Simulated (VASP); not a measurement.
Method: PBE GGA, VASP's PBE PAW potentials (set 64) (plane waves; VASP).

VASP input:

File POSCAR:
```
Ge12Si4
1
    0.0003345508     5.6675287121     5.6673674205
    5.6675287121     0.0003345508     5.6673674205
    5.6683511380     5.6683511380    -0.0004877861
Ge Si
12 4
Direct
  0.0016284315   0.0016284315   0.0015794283
  0.9985384930   0.9985384930   0.4982888728
  0.1251035894   0.1251035894   0.6250050377
  0.0032178886   0.4966774263   0.9969359302
  0.1251606830   0.6249683423   0.1250289892
  0.0016778945   0.5014653620   0.5015477763
  0.4966774263   0.0032178886   0.9969359302
  0.6249683423   0.1251606830   0.1250289892
  0.5014653620   0.0016778945   0.5015477763
  0.4999485477   0.4999485477   0.0000798554
  0.6233769537   0.6233769537   0.1296113811
  0.6234547572   0.6234547572   0.6235852253
  0.1250287890   0.1250287890   0.1248442909
  0.1296087087   0.6232517591   0.6234638234
  0.6232517591   0.1296087087   0.6234638234
  0.4968923741   0.4968923741   0.5030528704
```

### KPOINTS
```
Automatic mesh
0
Gamma
3 3 3
0 0 0
```

### INCAR
```
! general
SYSTEM =Ge12Si4
PREC   =Accurate
ENCUT  =400
LREAL  =Auto
LASPH  =.TRUE.

! electronic loop
EDIFF  =1E-6
NELM   =100
ALGO   =Normal
LMAXMIX=4

! smearing
ISMEAR =0
SIGMA  =0.05

! functional
GGA    =PE

! ions
IBRION =2
NSW    =60
ISIF   =3
EDIFFG =-0.02

! output
LWAVE  =.FALSE.
LCHARG =.FALSE.
```

POTCAR, in this order: Ge_d Si (PBE.64 set). Program: vasp_std.

Output

OSZICAR:
```
       N       E                     dE             d eps       ncg     rms          rms(c)
DAV:   1     0.243378708763E+04    0.24338E+04   -0.67768E+04  2636   0.366E+03
DAV:   2     0.431004947513E+03   -0.20028E+04   -0.19409E+04  2200   0.100E+03
DAV:   3    -0.245272206747E+02   -0.45553E+03   -0.43498E+03  2354   0.248E+02
DAV:   4    -0.740738745309E+02   -0.49547E+02   -0.48414E+02  2544   0.895E+01
DAV:   5    -0.760774021604E+02   -0.20035E+01   -0.19874E+01  2544   0.197E+01    0.101E+01
DAV:   6    -0.756151640754E+02    0.46224E+00   -0.80720E-01  3600   0.584E+00    0.587E+00
DAV:   7    -0.753460272591E+02    0.26914E+00   -0.59900E-01  2454   0.501E+00    0.500E-01
DAV:   8    -0.753579423345E+02   -0.11915E-01   -0.80593E-02  2576   0.559E+00    0.332E-01
DAV:   9    -0.753622599918E+02   -0.43177E-02   -0.14397E-02  3610   0.176E+00    0.175E-01
DAV:  10    -0.753638153551E+02   -0.15554E-02   -0.37030E-03  2464   0.473E-01    0.745E-02
DAV:  11    -0.753643558027E+02   -0.54045E-03   -0.15111E-03  2378   0.565E-01    0.308E-02
DAV:  12    -0.753643698712E+02   -0.14069E-04   -0.12720E-04  2680   0.404E-01    0.124E-02
DAV:  13    -0.753643824111E+02   -0.12540E-04   -0.42576E-05  2368   0.171E-01    0.503E-03
DAV:  14    -0.753643885922E+02   -0.61811E-05   -0.54360E-05  2640   0.913E-02    0.292E-03
DAV:  15    -0.753643902569E+02   -0.16647E-05   -0.13474E-05  1920   0.651E-02    0.221E-03
DAV:  16    -0.753643904287E+02   -0.17174E-06   -0.30485E-06  1832   0.460E-02
   1 F= -.75364390E+02 E0= -.75364271E+02  d E =-.753644E+02
       N       E                     dE             d eps       ncg     rms          rms(c)
DAV:   1    -0.753670736729E+02   -0.26834E-02   -0.14867E-01  3456   0.203E+00    0.297E-01
DAV:   2    -0.753654289268E+02    0.16447E-02   -0.47520E-03  2756   0.507E-01    0.151E-01
DAV:   3    -0.753648295164E+02    0.59941E-03   -0.13750E-03  2856   0.332E-01    0.384E-02
DAV:   4    -0.753648172590E+02    0.12257E-04   -0.21792E-04  2316   0.309E-01    0.236E-02
DAV:   5    -0.753648132950E+02    0.39639E-05   -0.48504E-05  3472   0.125E-01    0.967E-03
DAV:   6    -0.753648173012E+02   -0.40062E-05   -0.29748E-05  2148   0.664E-02    0.334E-03
DAV:   7    -0.753648176633E+02   -0.36206E-06   -0.57840E-06  1938   0.433E-02
   2 F= -.75364818E+02 E0= -.75364691E+02  d E =-.427235E-03
```

OUTCAR:
```
------------------------ aborting loop because EDIFF is reached ----------------------------------------
  FORCE on cell =-STRESS in cart. coord.  units (eV):
  Direction    XX          YY          ZZ          XY          YZ          ZX
  --------------------------------------------------------------------------------------
  Total       -0.1195422     -0.1195422     -0.1212262      0.0494269     -0.0039089     -0.0039090
  in kB       -0.5266074     -0.5266074     -0.5340260      0.2177356     -0.0172194     -0.0172198
  external PRESSURE =      -0.5290803 kB  Pullay stress =       0.0000000 kB
  volume of cell :      363.70
      direct lattice vectors                 reciprocal lattice vectors
     0.000163818  5.665412084  5.665167150    -0.088254737  0.088260034  0.088256000
     5.665412084  0.000163818  5.665167150     0.088260034 -0.088254737  0.088256000
     5.665916063  5.665916063 -0.000340066     0.088244335  0.088244335 -0.088250702
 POSITION                                       TOTAL-FORCE (eV/Angst)
 -----------------------------------------------------------------------------------
      0.01885      0.01885      0.01986         0.005465      0.005465      0.008246
      8.47978      8.47978     11.31303        -0.005096     -0.005096     -0.008124
      4.24950      4.24950      1.41699        -0.005172     -0.005172      0.000399
      8.46073      5.66643      2.83166        -0.011072     -0.003739     -0.003831
      4.24904      1.41741      4.24868        -0.001737     -0.001576     -0.003464
      5.68365      2.85244      2.85113         0.007832      0.007697      0.002206
      5.66643      8.46073      2.83166        -0.003739     -0.011072     -0.003831
      1.41741      4.24904      4.24868        -0.001576     -0.001737     -0.003464
      2.85244      5.68365      2.85113         0.007697      0.007832      0.002206
      2.83315      2.83315      5.66561         0.001874      0.001874      0.003628
      4.26721      4.26721      7.06233         0.007460      0.007460      0.001007
      7.06438      7.06438      7.06271        -0.008658     -0.008658     -0.003062
      1.41636      1.41636      1.41670         0.005627      0.005627      0.004430
      7.06345      4.26736      4.26522        -0.000060      0.003459      0.007786
      4.26736      7.06345      4.26522         0.003459     -0.000060      0.007786
      5.66512      5.66512      5.62902        -0.002304     -0.002304     -0.011917
 -----------------------------------------------------------------------------------
    total drift:                                0.002736      0.002736     -0.001249
  FREE ENERGIE OF THE ION-ELECTRON SYSTEM (eV)
  ---------------------------------------------------
  free  energy   TOTEN  =       -75.3648176633 eV

  energy  without entropy=      -75.3645650532  energy(sigma->0) =      -75.36469136

 reached required accuracy - stopping structural energy minimisation
```
(Selected blocks of OUTCAR.)

**CONTCAR**
```
Ge12Si4
   1.00000000000000
     0.0001638184347093    5.6654120835477562    5.6651671496875906
     5.6654120835477562    0.0001638184347093    5.6651671496875906
     5.6659160628289076    5.6659160628289076   -0.0003400663354325
  Ge              Si
    12     4
Direct
     0.0017531374233257    0.0017531374233257    0.0015742391835921
     0.9984874428886036    0.9984874428886036    0.4982025397801363
     0.1250802674605180    0.1250802674605180    0.6249386573974866
     0.0033311237887228    0.4965663053557366    0.9967453872800212
     0.1250739518899254    0.6248986890325398    0.1250840323624236
     0.0017764726277932    0.5015275195923948    0.5016474576153082
     0.4965663053557366    0.0033311237887228    0.9967453872800212
     0.6248986890325398    0.1250739518899254    0.1250840323624236
     0.5015275195923948    0.0017764726277932    0.5016474576153082
     0.5000388274212176    0.5000388274212176    0.0000243071676287
     0.6233153253230298    0.6233153253230298    0.1298587603804834
     0.6233638649254742    0.6233638649254742    0.6234941963501566
     0.1250400610966405    0.1250400610966405    0.1249465877844993
     0.1296851680144098    0.6232370271842651    0.6234710737888605
     0.6232370271842651    0.1296851680144098    0.6234710737888605
     0.4968248160753979    0.4968248160753979    0.5030648099627921
```
